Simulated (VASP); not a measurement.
The input files of a VASP run:

### POSCAR
```
CdI2
1
    2.1200000000    -3.6719480000     0.0000000000
    2.1200000000     3.6719480000     0.0000000000
    0.0000000000     0.0000000000     6.8600000000
Cd I
1 2
Direct
  0.0000000000   0.0000000000   0.0000000000
  0.3333330000   0.6666670000   0.2490000000
  0.6666670000   0.3333330000   0.7510000000
```

**INCAR**
```
SYSTEM = CdI2
PREC = Accurate
ENCUT = 400
EDIFF = 1E-6
NELM = 100
ALGO = Normal
LREAL = .FALSE.
LASPH = .TRUE.
ISMEAR = 0
SIGMA = 0.8
GGA = PE
LMAXMIX = 4
LWAVE = .FALSE.
LCHARG = .FALSE.
ISIF = 2
```

**KPOINTS**
```
Automatic mesh
0
Gamma
5 5 3
0 0 0
```

POTCAR, in this order: Cd I (PBE.64 set). Program: vasp_std.

Does this input run properly? What does VASP do?

There is a fault: SIGMA is far too large. The run ends without an error. Against the sound run, the energy per atom (σ→0) goes up by 0.003 eV/atom; the pressure rises by 0.02 GPa.

standard output:
```
 POSCAR found type information on POSCAR CdI
 POSCAR found :  2 types and       3 ions
 Reading from existing POTCAR
 Reading from existing POTCAR
 LDA part: xc-table for (Slater+PW92), standard interpolation
 POSCAR, INCAR and KPOINTS ok, starting setup
 WAVECAR not read
 entering main loop
       N       E                     dE             d eps       ncg     rms          rms(c)
DAV:   1     0.147230579797E+03    0.14723E+03   -0.10184E+04   408   0.106E+03
DAV:   2     0.157814844120E+01   -0.14565E+03   -0.14363E+03   541   0.259E+02
DAV:   3    -0.568867616669E+01   -0.72668E+01   -0.72581E+01   445   0.615E+01
DAV:   4    -0.580741380741E+01   -0.11874E+00   -0.11873E+00   654   0.711E+00
DAV:   5    -0.580776039623E+01   -0.34659E-03   -0.34659E-03   518   0.391E-01    0.683E+00
DAV:   6    -0.550212183947E+01    0.30564E+00   -0.69102E-01   435   0.886E+00    0.562E+00
DAV:   7    -0.547851320111E+01    0.23609E-01   -0.24276E-01   473   0.328E+00    0.210E+00
DAV:   8    -0.547776954089E+01    0.74366E-03   -0.32505E-02   446   0.217E+00    0.447E-01
DAV:   9    -0.547764805373E+01    0.12149E-03   -0.30159E-03   489   0.637E-01    0.143E-01
DAV:  10    -0.547767887593E+01   -0.30822E-04   -0.32036E-04   472   0.188E-01    0.365E-02
DAV:  11    -0.547768873290E+01   -0.98570E-05   -0.24294E-05   489   0.451E-02    0.156E-02
DAV:  12    -0.547768995461E+01   -0.12217E-05   -0.25027E-06   448   0.150E-02    0.708E-03
DAV:  13    -0.547768998754E+01   -0.32934E-07   -0.91956E-07   338   0.752E-03
   1 F= -.54776900E+01 E0= -.54638760E+01  d E =-.276279E-01
```

OUTCAR:
```
------------------------ aborting loop because EDIFF is reached ----------------------------------------
  FORCE on cell =-STRESS in cart. coord.  units (eV):
  Direction    XX          YY          ZZ          XY          YZ          ZX
  --------------------------------------------------------------------------------------
  Total        1.2949289      1.2949291      1.2648883      0.0000000      0.0000000      0.0000000
  in kB       19.4254018     19.4254049     18.9747585      0.0000000      0.0000000      0.0000000
  external PRESSURE =      19.2751884 kB  Pullay stress =       0.0000000 kB
  volume of cell :      106.80
      direct lattice vectors                 reciprocal lattice vectors
     2.120000000 -3.671948000  0.000000000     0.235849057 -0.136167506  0.000000000
     2.120000000  3.671948000  0.000000000     0.235849057  0.136167506  0.000000000
     0.000000000  0.000000000  6.860000000     0.000000000  0.000000000  0.145772595
  FREE ENERGIE OF THE ION-ELECTRON SYSTEM (eV)
  ---------------------------------------------------
  free  energy   TOTEN  =        -5.4776899875 eV

  energy  without entropy=       -5.4500620421  energy(sigma->0) =       -5.46387601
```
(Selected blocks of OUTCAR.)

To mend it, set SIGMA = 0.05.

The mended run (PBE GGA, plane waves, VASP's PBE PAW potentials (set 64)) converges, and its OSZICAR ends with
```
   1 F= -.54743705E+01 E0= -.54743705E+01  d E =-.129594E-14
```

The compound is CdI2 in the 1T layered structure. The cell was not relaxed at this level.
